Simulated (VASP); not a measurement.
# CaAu2 (Pnnm) in VASP: single point with r2SCAN

Aim: the single point of CaAu2 with r2SCAN.

Everything below comes from runs of VASP 6.6.1. Logs are shortened: lines on timing, memory, paths and dates and some standing lists are left out, and cuts for length are marked.

## Step 1: The cell of the first run

Symmetry: Pnnm, No. 58, orthorhombic system. Conventional cell: a = 5.921 Å, b = 6.179 Å, c = 3.905 Å, α = 90.00°, β = 90.00°, γ = 90.00°. Within 3.5 Å of Au (site symmetry m) lie 3 Ca at 2.59 to 2.60 Å and 1 Au at 3.43 Å. Within 3.4 Å of Ca (site symmetry 2/m) lie 6 Au at 2.59 to 2.60 Å.

## Step 2: Single point, r2SCAN

File POSCAR:

```
CaAu2
1.0
    5.9210660000      0.0000000000      0.0000000000
    0.0000000000      6.1791690000      0.0000000000
    0.0000000000      0.0000000000      3.9048100000
Au Ca
4 2
Direct
    0.2750000000      0.3250000000      0.0000000000
    0.7250000000      0.6750000000      0.0000000000
    0.7750000000      0.1750000000      0.5000000000
    0.2250000000      0.8250000000      0.5000000000
    0.0000000000      0.0000000000      0.0000000000
    0.5000000000      0.5000000000      0.5000000000
```

File INCAR.step1:

```
  ALGO = Normal
  EDIFF = 1E-4
  ENCUT = 520
  GGA = PE
  ISMEAR = -1
  LASPH = True
  LCHARG = False
  LREAL = False
  LWAVE = True
  NBANDS = 41
  NELM = 100
  PREC = Accurate
  SIGMA = 0.1
```

File INCAR.step2:

```
  ALGO = Normal
  EDIFF = 1E-6
  ENCUT = 520
  ISIF = 2
  ISMEAR = -1
  ISTART = 1
  LASPH = True
  LCHARG = False
  LMIXTAU = True
  LREAL = False
  LWAVE = False
  METAGGA = R2SCAN
  NBANDS = 41
  NELM = 100
  PREC = Accurate
  SIGMA = 0.1
```

File KPOINTS:

```
k-points
0
Gamma
  5 4 7
```

Potentials or basis: VASP PAW PBE potentials, release 64 (Au, Ca_sv).

Command:

```
$ cat potpaw_PBE.64/Au/POTCAR potpaw_PBE.64/Ca_sv/POTCAR > POTCAR
$ cp INCAR.step1 INCAR
$ mpirun -np 1 vasp_std > vasp.out
$ cp INCAR.step2 INCAR
$ mpirun -np 1 vasp_std > vasp.out
```

OUTCAR:

```text
EDIFF = 1E-6
   ENCUT = 520
   ISIF = 2
   ISMEAR = -1
   ISTART = 1
   LASPH = True
   LREAL = False
   METAGGA = R2SCAN
   NELM = 100
   PREC = Accurate

 ion  position               nearest neighbor table
   1  0.275  0.325  0.000-   5 2.59   6 2.60   6 2.60   2 3.43
   2  0.725  0.675  0.000-   5 2.59   6 2.60   6 2.60   1 3.43
   3  0.775  0.175  0.500-   6 2.59   5 2.60   5 2.60   4 3.43
   4  0.225  0.825  0.500-   6 2.59   5 2.60   5 2.60   3 3.43
   5  0.000  0.000  0.000-   1 2.59   2 2.59   3 2.60   4 2.60   3 2.60   4 2.60
   6  0.500  0.500  0.500-   3 2.59   4 2.59   1 2.60   2 2.60   1 2.60   2 2.60

  LATTYP: Found a simple orthorhombic cell.
 ALAT       =     3.9048100000
 B/A-ratio  =     1.5163518840
 C/A-ratio  =     1.5824506186

  Lattice vectors:

 A1 = (   0.0000000000,   0.0000000000,   3.9048100000)
 A2 = (   5.9210660000,   0.0000000000,   0.0000000000)
 A3 = (   0.0000000000,   6.1791690000,   0.0000000000)

Analysis of symmetry for initial positions (statically):
=====================================================================
 Subroutine PRICEL returns:
 Original cell was already a primitive cell.

 Routine SETGRP: Setting up the symmetry group for a
 simple orthorhombic supercell.

 Subroutine GETGRP returns: Found  8 space group operations
 (whereof  4 operations were pure point group operations)
 out of a pool of  8 trial point group operations.

The static configuration has the point symmetry C_2h.
 The point group associated with its full space group is D_2h.

Analysis of symmetry for dynamics (positions and initial velocities):
=====================================================================
 Subroutine PRICEL returns:
 Original cell was already a primitive cell.

 Routine SETGRP: Setting up the symmetry group for a
 simple orthorhombic supercell.

 Subroutine GETGRP returns: Found  8 space group operations
 (whereof  4 operations were pure point group operations)
 out of a pool of  8 trial point group operations.

The dynamic configuration has the point symmetry C_2h.
 The point group associated with its full space group is D_2h.

 Subroutine INISYM returns: Found  8 space group operations
 (whereof  4 operations are pure point group operations),
 and found     1 'primitive' translations

----------------------------------------------------------------------------------------

                                     Primitive cell

  volume of cell :     142.8663

  direct lattice vectors                    reciprocal lattice vectors
     5.921066000  0.000000000  0.000000000     0.168888508  0.000000000  0.000000000
     0.000000000  6.179169000  0.000000000     0.000000000  0.161834059  0.000000000
     0.000000000  0.000000000  3.904810000     0.000000000  0.000000000  0.256094407

  length of vectors
     5.921066000  6.179169000  3.904810000     0.168888508  0.161834059  0.256094407

  position of ions in fractional coordinates (direct lattice)
     0.275000000  0.325000000  0.000000000
     0.725000000  0.675000000  0.000000000
     0.775000000  0.175000000  0.500000000
     0.225000000  0.825000000  0.500000000
     0.000000000  0.000000000  0.000000000
     0.500000000  0.500000000  0.500000000

  ion indices of the primitive-cell ions
   primitive index   ion index
                 1           1
                 2           2
                 3           3
                 4           4
                 5           5
                 6           6

----------------------------------------------------------------------------------------

 KPOINTS: k-points

Automatic generation of k-mesh.
 Grid dimensions read from file:
 generate k-points for:    5    4    7

 Generating k-lattice:

  Cartesian coordinates                     Fractional coordinates (reciprocal lattice)
     0.033777702  0.000000000  0.000000000     0.200000000  0.000000000  0.000000000
     0.000000000  0.040458515  0.000000000     0.000000000  0.250000000  0.000000000
     0.000000000  0.000000000  0.036584915     0.000000000  0.000000000  0.142857143

  Length of vectors
     0.033777702  0.040458515  0.036584915

  Shift w.r.t. Gamma in fractional coordinates (k-lattice)
     0.000000000  0.000000000  0.000000000

 Subroutine IBZKPT returns following result:
 ===========================================

 Found     36 irreducible k-points:

 Following reciprocal coordinates:
            Coordinates               Weight
  0.000000  0.000000  0.000000      1.000000
  0.200000  0.000000  0.000000      2.000000
  0.400000  0.000000  0.000000      2.000000
  0.000000  0.250000  0.000000      2.000000
  0.200000  0.250000  0.000000      4.000000
  0.400000  0.250000  0.000000      4.000000
[... 16 lines left out ...]
  0.200000  0.250000  0.285714      8.000000
  0.400000  0.250000  0.285714      8.000000
 [... further k-points ...]
   k-points           NKPTS =     36   k-points in BZ     NKDIM =     36   number of bands    NBANDS=     41
   number of dos      NEDOS =    301   number of ions     NIONS =      6
   total plane-waves  NPLWV =  69120
   dimension x,y,z NGX =    48 NGY =   48 NGZ =   30
   dimension x,y,z NGXF=    96 NGYF=   96 NGZF=   60
   ions per type =               4   2
   NGX,Y,Z   is equivalent  to a cutoff of  13.48, 12.91, 12.77 a.u.
   NGXF,Y,Z  is equivalent  to a cutoff of  26.95, 25.83, 25.54 a.u.
 SYSTEM =  unknown system
   PREC   = accura    normal or accurate (medium, high low for compatibility)
   ISTART =      1    job   : 0-new  1-cont  2-samecut
   ICHARG =      0    charge: 1-file 2-atom 10-const
   ISPIN  =      1    spin polarized calculation?
   LNONCOLLINEAR =      F non collinear calculations
   LSORBIT =      F    spin-orbit coupling
   LASPH  =      T    aspherical Exc in radial PAW
   ENCUT  =  520.0 eV  38.22 Ry    6.18 a.u.  11.01 11.49  7.26*2*pi/ulx,y,z
   NELM   =    100;   NELMIN=  2; NELMDL=  0     # of ELM steps
   EDIFF  = 0.1E-05   stopping-criterion for ELM
   LREAL  =      F    real-space projection
   EDIFFG = 0.1E-04   stopping-criterion for IOM
   NSW    =      0    number of steps for IOM
   IBRION =     -1    ionic relax: 0-MD 1-quasi-New 2-CG
   NFREE  =      0    steps in history (QN), initial steepest desc. (CG)
   ISIF   =      2    stress and relaxation
   ISYM   =      2    0-nonsym 1-usesym 2-fastsym
   POTIM  = 0.5000    time-step for ionic-motion
   TEBEG  =    0.0;   TEEND  =   0.0 temperature during run
   PSTRESS=    0.0 pullay stress
   NELECT =      64.0000    total number of electrons
   NUPDOWN=      -1.0000    fix difference up-down
   EMIN   =  10.00;   EMAX   =-10.00  energy-range for DOS
   EFERMI =   0.00;   METHOD = LEGACY
   ISMEAR =    -1;   SIGMA  =   0.10  broadening in eV -4-tet -1-fermi 0-gaus
   EFERMI_NEDOS =   21; number of points for ismear=-14 and -15
   IALGO  =     38    algorithm
   IMIX   =      4    mixing-type and parameters
     AMIX     =   0.40;   BMIX     =  1.00
     AMIX_MAG =   1.60;   BMIX_MAG =  1.00
  volume/ion in A,a.u.               =      23.81       160.68
  Fermi-wavevector in a.u.,A,eV,Ry     =   1.252636  2.367139 21.348857  1.569097
  Thomas-Fermi vector in A             =   2.386527
   LORBIT       =      0    0 simple, 1 ext, 2 COOP (PROOUT), +10 PAW based schemes
   METAGGA = R2SCAN    functional components
   LHFCALC =     F    Hartree Fock is set to
   AEXX    =    0.0000 exact exchange contribution
   IVDW    =     0    specifies the selected vdW correction
   LEPSILON=     F    determine dielectric tensor
   LRPA    =     F    only Hartree local field effects (RPA)
 non-spin polarized calculation
  energy-cutoff  :      520.00
  volume of cell :      142.87
 maximum number of plane-waves:      3871
 NGX is ok and might be reduce to    48
   NGX = 23   NGY = 23   NGZ = 15

 number of electron      64.0000005 magnetization

 Free energy of the ion-electron system (eV)
  ---------------------------------------------------
  ext. energy  EPLUGINS =         0.00000000
  ---------------------------------------------------
  free energy    TOTEN  =      -214.76127829 eV

  energy without entropy =     -214.75907248  energy(sigma->0) =     -214.76017539

 E-fermi :   4.2569     XC(G=0): -10.7078

 val. band max:        3.7816961408   @ k =   0.0000   0.0000   0.0000
 cond. band min:       4.4368888893   @ k =   0.0000   0.0000   0.0000
 fundamental gap:      0.6551927485
 Fermi energy:         4.2569206659

 k-point     1 :       0.0000    0.0000    0.0000
  band No.  band energies     occupation
      1     -37.0815      2.00000
      2     -37.0697      2.00000
      3     -17.4808      2.00000
      4     -17.4727      2.00000
      5     -17.4233      2.00000
      6     -17.3916      2.00000
[... 33 lines left out ...]
     40      10.0780      0.00000
     41      10.0968      0.00000

 k-point     2 :       0.2000    0.0000    0.0000
  band No.  band energies     occupation
      1     -37.0803      2.00000
      2     -37.0708      2.00000
      3     -17.4768      2.00000
      4     -17.4696      2.00000
      5     -17.4202      2.00000
      6     -17.3959      2.00000
[... 33 lines left out ...]
     40       9.7866      0.00000
     41      10.1532      0.00000

 k-point     3 :       0.4000    0.0000    0.0000
  band No.  band energies     occupation
      1     -37.0774      2.00000
      2     -37.0737      2.00000
      3     -17.4681      2.00000
      4     -17.4649      2.00000
      5     -17.4119      2.00000
      6     -17.4033      2.00000
[... 33 lines left out ...]
     40      10.0346      0.00000
     41      10.1769      0.00000

 k-point     4 :       0.0000    0.2500    0.0000
  band No.  band energies     occupation
      1     -37.0797      2.00000
      2     -37.0714      2.00000
      3     -17.4745      2.00000
      4     -17.4686      2.00000
      5     -17.4185      2.00000
      6     -17.3973      2.00000
[... 825 lines left out ...]
     40       9.3014      0.00000
     41       9.7527      0.00000

 k-point    23 :       0.2000    0.2500    0.2857
  band No.  band energies     occupation
      1     -37.0739      2.00000
      2     -37.0697      2.00000
      3     -17.4999      2.00000
      4     -17.4713      2.00000
      5     -17.4589      2.00000
      6     -17.4269      2.00000
[... 33 lines left out ...]
     40       9.3981      0.00000
     41       9.5369      0.00000

 k-point    24 :       0.4000    0.2500    0.2857
  band No.  band energies     occupation
      1     -37.0726      2.00000
      2     -37.0710      2.00000
      3     -17.4954      2.00000
      4     -17.4801      2.00000
      5     -17.4496      2.00000
      6     -17.4320      2.00000
[... 33 lines left out ...]
     40       9.2596      0.00000
     41       9.6414      0.00000

 [... further k-points ...]
[... 5 lines left out ...]
  --------------------------------------------------------------------------------------
  -------------------------------------------------------------------------------------
  Total       14.1102249     15.0117462     18.5379811      0.0000000      0.0000000      0.0000000
  in kB      158.2394028    168.3495324    207.8945643      0.0000000      0.0000000      0.0000000
  external PRESSURE =     178.1611665 kB  Pullay stress =       0.0000000 kB

 VOLUME and BASIS-vectors are now :
 -----------------------------------------------------------------------------
  energy-cutoff  :      520.00
  volume of cell :      142.87
      direct lattice vectors                 reciprocal lattice vectors
     5.921066000  0.000000000  0.000000000     0.168888508  0.000000000  0.000000000
     0.000000000  6.179169000  0.000000000     0.000000000  0.161834059  0.000000000
     0.000000000  0.000000000  3.904810000     0.000000000  0.000000000  0.256094407

 POSITION                                       TOTAL-FORCE (eV/Angst)
 -----------------------------------------------------------------------------------
      1.62829      2.00823      0.00000        -0.638828      0.096381     -0.000000
      4.29277      4.17094      0.00000         0.638828     -0.096381      0.000000
      4.58883      1.08135      1.95240        -0.638828     -0.096381     -0.000000
      1.33224      5.09781      1.95240         0.638828      0.096381      0.000000
      0.00000      0.00000      0.00000         0.000000      0.000000      0.000000
      2.96053      3.08958      1.95240         0.000000      0.000000      0.000000
 -----------------------------------------------------------------------------------
    total drift:                               -0.000000      0.000000      0.000000

  FREE ENERGIE OF THE ION-ELECTRON SYSTEM (eV)
  ---------------------------------------------------
  free  energy   TOTEN  =      -214.7612782909 eV

  energy  without entropy=     -214.7590724798  energy(sigma->0) =     -214.76017539
```

Wall time 16 min (1 thread of Intel Xeon (Emerald Rapids), shared host); peak memory 0.39 GiB.

Results:

| Property | Result |
| --- | --- |
| Free energy | -214.7613 eV |
| Pressure | 17.8 GPa |
| Largest force | 0.646 eV/Å |
| Band gap on the k mesh | 0.66 eV |

Forces in eV/Å, atoms in the order of the input:
```
Au  -0.639  0.096  0.000
Au   0.639 -0.096  0.000
Au  -0.639 -0.096  0.000
Au   0.639  0.096  0.000
Ca   0.000  0.000  0.000
Ca   0.000  0.000  0.000
```

Levels at points of the mesh, in eV from the valence-band top:
```
           k point  band 28  band 29  band 30  band 31  band 32  band 33  band 34  band 35  band 36  band 37
(0.00, 0.00, 0.00)    -2.52    -2.37    -0.56    -0.32     0.00     0.66     1.80     3.19     4.55     4.57
(0.00, 0.50, 0.00)    -2.74    -2.54    -2.54    -0.13    -0.13     2.23     2.23     4.32     4.32     5.13
```

Caveat: the cell stands under pressure; the PAW data sets were made with another functional, which shifts forces and pressure a little; spin-orbit coupling is left out, which moves the levels of the heavy elements. A k mesh can miss the band edges.
